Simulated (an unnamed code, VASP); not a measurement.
# Cross-check of CdSe between VASP and the unnamed code, part 2 of 2

Aim: how closely do two programs agree when they are given the same cell, functional and k mesh? The cell is taken from a series of runs on this material, whose earlier steps may have relaxed, scaled, displaced or heated it; both programs get it as it stands.

VASP 6.6.1 and the unnamed code.

So far. Step 2 (unnamed code: single point, HSE06): The run ends at a pressure of 1.05 GPa, with forces up to 0.0013 eV/Å.

**3. VASP: single point, HSE06**

Level of this step: HSE06; plane waves and PAW (Cd, Se) (VASP).

The same cell, functional, mesh and smearing now go to VASP, with its own data sets.

Lines of VASP's logs that name or quote its potential files are left out.

The run reads the wave functions of an earlier VASP run, which isn't shown here.

INCAR

```
SYSTEM = CdSe
PREC = Accurate
ENCUT = 400
EDIFF = 1E-06
NELM = 100
ISMEAR = -1
SIGMA = 0.02
LREAL = .FALSE.
ALGO = Normal
LHFCALC = .TRUE.
AEXX = 0.25
GGA = PE
HFSCREEN = 0.208
LASPH = .TRUE.
NBANDS = 24
PRECFOCK = Fast
LORBIT = 11
LWAVE = .FALSE.
LCHARG = .FALSE.
KPAR = 8
ISIF = 2
```

POSCAR

```
CdSe
1.0
    4.3450159600      0.0000000000      0.0000000000
   -2.1725079800      3.7628942012      0.0000000000
    0.0000000000      0.0000000000      6.9572066395
Cd Se
2 2
Direct
    0.3333333333      0.6666666667      0.0022331318
    0.6666666667      0.3333333333      0.5022331318
    0.6666666667      0.3333333333      0.1223431682
    0.3333333333      0.6666666667      0.6223431682
```

KPOINTS

```
Automatic mesh
0
Gamma
5 5 3
0 0 0
```

The projector-augmented-wave data sets are Cd and Se (PBE family, release 64).

The run is started by

```console
$ mpirun -np 8 vasp_std
```

Numbers of over 12 decimals in the logs are rounded to 6 here.

Output:

```text
[banner, memory and clock lines left out]
running    8 mpi-ranks, on    1 nodes
 distrk:  each k-point on    1 cores,    8 groups
 distr:  one band on    1 cores,    1 groups

 POSCAR found type information on POSCAR CdSe
 POSCAR found :  2 types and       4 ions
|                                                                             |
|           W    W    AA    RRRRR   N    N  II  N    N   GGGG   !!!           |
|           W    W   A  A   R    R  NN   N  II  NN   N  G    G  !!!           |
|           W    W  A    A  R    R  N N  N  II  N N  N  G       !!!           |
|           W WW W  AAAAAA  RRRRR   N  N N  II  N  N N  G  GGG   !            |
|           WW  WW  A    A  R   R   N   NN  II  N   NN  G    G                |
|           W    W  A    A  R    R  N    N  II  N    N   GGGG   !!!           |
|                                                                             |
|     For optimal performance we recommend to set                             |
|       NCORE = 2 up to number-of-cores-per-socket                            |
|     NCORE specifies how many cores store one orbital (NPAR=cpu/NCORE).      |
|     This setting can greatly improve the performance of VASP for DFT.       |
|     The default, NCORE=1 might be grossly inefficient on modern             |
|     multi-core architectures or massively parallel machines. Do your        |
|     Unfortunately you need to use the default for GW and RPA                |
|     calculations (for HF NCORE is supported but not extensively tested      |
|     yet).                                                                   |
|                                                                             |

 LDA part: xc-table for (Slater+PW92), standard interpolation
 found WAVECAR, reading the header
 POSCAR, INCAR and KPOINTS ok, starting setup
 FFT: planning ... GRIDC
 FFT: planning ... GRID_SOFT
 FFT: planning ... GRID
 reading WAVECAR
 the WAVECAR file was read successfully
 initial charge from wavefunction
 entering main loop
       N       E                     dE             d eps       ncg     rms          rms(c)
DAV:   1    -0.136622003985E+02   -0.13662E+02   -0.10189E+00   480   0.793E+00    0.292E+00
DAV:   2    -0.136720460073E+02   -0.98456E-02   -0.84250E-02   544   0.303E+00    0.175E+00
DAV:   3    -0.136692195282E+02    0.28265E-02   -0.63216E-03   560   0.805E-01    0.107E+00
DAV:   4    -0.136684590145E+02    0.76051E-03   -0.95222E-04   568   0.248E-01    0.634E-01
DAV:   5    -0.136682714846E+02    0.18753E-03   -0.22066E-04   576   0.939E-02    0.371E-01
DAV:   6    -0.136682160331E+02    0.55451E-04   -0.36758E-05   584   0.420E-02    0.214E-01
DAV:   7    -0.136681958769E+02    0.20156E-04   -0.71305E-06   568   0.203E-02    0.123E-01
DAV:   8    -0.136681893424E+02    0.65345E-05   -0.31169E-06   560   0.124E-02    0.699E-02
DAV:   9    -0.136681874268E+02    0.19156E-05   -0.12454E-06   448   0.758E-03    0.399E-02
DAV:  10    -0.136681869831E+02    0.44377E-06   -0.49764E-07   352   0.492E-03
   1 F= -.13668187E+02 E0= -.13668187E+02  d E =-.273290E-10
```

From OUTCAR (step 3):

```text
ion  position               nearest neighbor table
   1  0.333  0.667  0.002-   4 2.64   3 2.64   3 2.64   3 2.64
   2  0.667  0.333  0.502-   3 2.64   4 2.64   4 2.64   4 2.64
   3  0.667  0.333  0.122-   2 2.64   1 2.64   1 2.64   1 2.64
   4  0.333  0.667  0.622-   1 2.64   2 2.64   2 2.64   2 2.64

  LATTYP: Found a hexagonal cell.
 ALAT       =     4.3450159600
 C/A-ratio  =     1.6011924245

 Subroutine GETGRP returns: Found 12 space group operations
 (whereof  6 operations were pure point group operations)

The static configuration has the point symmetry C_3v.
 The point group associated with its full space group is C_6v.

 Found     10 irreducible k-points:

   k-points           NKPTS =     10   k-points in BZ     NKDIM =     75   number of bands    NBANDS=     24

   dimension x,y,z NGX =    28 NGY =   28 NGZ =   48
   dimension x,y,z NGXF=    56 NGYF=   56 NGZF=   96

   ENCUT  =  400.0 eV  29.40 Ry    5.42 a.u.   7.09  7.09 11.35*2*pi/ulx,y,z

   NELECT =      36.0000    total number of electrons

 k-points in reciprocal lattice and weights: Automatic mesh
   0.00000000  0.00000000  0.00000000       0.013
   0.20000000  0.00000000  0.00000000       0.080
   0.40000000  0.00000000  0.00000000       0.080
   0.20000000  0.20000000  0.00000000       0.080
   0.40000000  0.20000000  0.00000000       0.080
   0.00000000  0.00000000  0.33333333       0.027
   0.20000000  0.00000000  0.33333333       0.160
   0.40000000  0.00000000  0.33333333       0.160
   0.20000000  0.20000000  0.33333333       0.160
   0.40000000  0.20000000  0.33333333       0.160

  exchange ACFDT corr.  =         0.00000000  see jH, gK, PRB 81, 115126

 average (electrostatic) potential at core
       1 -33.6160       2 -33.6160       3 -52.7874       4 -52.7874

 E-fermi :   0.6715

 k-point     1 :       0.0000    0.0000    0.0000
  band No.  band energies     occupation
    ...
     14      -0.5914      2.00000
     15      -0.5914      2.00000
     16       0.2391      2.00000
     17       0.2391      2.00000
     18       0.2657      2.00000
     19       1.8574      0.00000
     20       3.2963      0.00000
     21       7.0805      0.00000
     22       7.0805      0.00000
     23       7.6385      0.00000
    ...

 k-point     2 :       0.2000    0.0000    0.0000
  band No.  band energies     occupation
    ...
     14      -1.9392      2.00000
     15      -1.4471      2.00000
     16      -1.0406      2.00000
     17      -0.0599      2.00000
     18      -0.0394      2.00000
     19       3.4304      0.00000
     20       4.4696      0.00000
     21       6.4071      0.00000
     22       7.4303      0.00000
     23       7.6195      0.00000
    ...

 k-point     3 :       0.4000    0.0000    0.0000
  band No.  band energies     occupation
    ...
     14      -3.2676      2.00000
     15      -2.5908      2.00000
     16      -1.6425      2.00000
     17      -0.8714      2.00000
     18      -0.4796      2.00000
     19       4.4268      0.00000
     20       4.4921      0.00000
     21       6.1380      0.00000
     22       7.4259      0.00000
     23       7.7979      0.00000
    ...

  Total        0.4018521      0.4018521      0.9528285      0.0000000      0.0000000      0.0000000
  in kB        5.6601581      5.6601581     13.4207578      0.0000000      0.0000000      0.0000000
  external PRESSURE =       8.2470247 kB  Pullay stress =       0.0000000 kB

  energy-cutoff  :      400.00
  volume of cell :      113.75
      direct lattice vectors                 reciprocal lattice vectors
     4.345015960  0.000000000  0.000000000     0.230148752  0.132876444  0.000000000
    -2.172507980  3.762894201  0.000000000     0.000000000  0.265752888  0.000000000
     0.000000000  0.000000000  6.957206639     0.000000000  0.000000000  0.143735849

 POSITION                                       TOTAL-FORCE (eV/Angst)
 -----------------------------------------------------------------------------------
     -0.00000      2.50860      0.01554        -0.000000      0.000000      0.001850
      2.17251      1.25430      3.49414         0.000000     -0.000000      0.001850
      2.17251      1.25430      0.85117        -0.000000      0.000000     -0.001850
     -0.00000      2.50860      4.32977         0.000000     -0.000000     -0.001850
 -----------------------------------------------------------------------------------
    total drift:                                0.000001     -0.000002      0.000857

  FREE ENERGIE OF THE ION-ELECTRON SYSTEM (eV)
  ---------------------------------------------------
  free  energy   TOTEN  =       -13.6681869831 eV

  energy  without entropy=      -13.6681869830  energy(sigma->0) =      -13.66818698

 total charge
# of ion       s       p       d       tot
------------------------------------------
    1        0.412   0.304   9.594  10.310
    2        0.412   0.304   9.594  10.310
    3        1.449   2.457   0.020   3.926
    4        1.449   2.457   0.020   3.926
--------------------------------------------------
tot          3.722   5.522  19.227  28.471

[... 3 further parts left out ...]
```

The run ends at a pressure of 0.82 GPa, with forces up to 0.0019 eV/Å.

**4. Side by side**

Known differences besides the potentials themselves: exact exchange at q = 0 is treated differently, which shows on coarse meshes; VASP keeps PBE cores, the unnamed code makes them for the functional; the data sets hold 72 valence electrons in the unnamed code (on its PAW soft_1 files) and 36 in VASP; the cutoff is 600 eV in the unnamed code and 400 eV in VASP; VASP takes a coarser grid for exact exchange (PRECFOCK = Fast). Total energies have different zeros and are not compared.

The two programs side by side:

| quantity | unnamed code | VASP | difference |
| --- | --- | --- | --- |
| pressure (GPa) | 1.05 | 0.82 | +0.22 |
| gap on the k mesh (eV) | 1.590 | 1.592 | -0.002 |

A gap on the mesh is an upper bound, since the band edges may lie between its points.

**5. Summary of results**

```yaml
difference_in_gap_on_the_k_mesh_single_point_hse06: -0.0016 eV
```

In words: The difference in gap on the k mesh is -0.0016 eV (single point, HSE06), within the 0.08 eV picked in this series as the mark of a large difference. The data sets hold unlike numbers of valence electrons (72 in the unnamed code and 36 in VASP), so part of the differences may come from the potentials. Such differences can come from data sets, numerical settings and the points named under the comparisons, not from the functional's error against experiment.

[Lines on the potential files, build, host, timing and source positions are cut from VASP's logs without a mark.]

[Logs are printed without paths, hosts, clocks, repeated set-up lines and the standing remarks that a program may print on its own settings, such as how far it seeks lower states.]

[Hosts, paths, dates, database ids (printed as entryN), source tags and the programs' standing remarks are cut or masked in the printed files.]

[VASP runs that did not converge can be left out without a line of their own.]
